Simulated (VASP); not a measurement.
```
Zn
1.0
    1.31808    -2.28298     0.00000
    1.31808     2.28298     0.00000
    0.00000     0.00000     6.09146
Zn
2
Direct
  0.33333   0.66667   0.25000
  0.66667   0.33333   0.75000
```

Method: vdW-DF2, VASP's PBE PAW potentials (set 64) (plane waves; VASP). Run with 520 eV cut-off, 15×15×6 Γ-centred mesh, first-order Methfessel-Paxton smearing of 0.10 eV, potentials Zn.

Question: The ions and cell shape at fixed volume are relaxed. Which structure does the run end with?

Answer: 
```
Zn
1.0
    1.35486    -2.34669     0.00000
    1.35486     2.34669     0.00000
    0.00000     0.00000     5.76520
Zn
2
Direct
  0.33333   0.66667   0.25000
  0.66667   0.33333   0.75000
```
Space group P6_3/mmc (194), at a tolerance of 0.03 Å.

Question: How much energy does the relaxation gain?

Answer: The energy (σ→0) changes by -7.7 meV/atom, in 7 ionic steps.

The compound is Zn in the hcp structure. This cell is one point of a volume scan, at 0.94 of a reference volume that is far above the measured one. Even at this scale, the cell is larger than real zinc's and has a higher c/a. Symmetry was kept, so distortions that lower it aren't found.
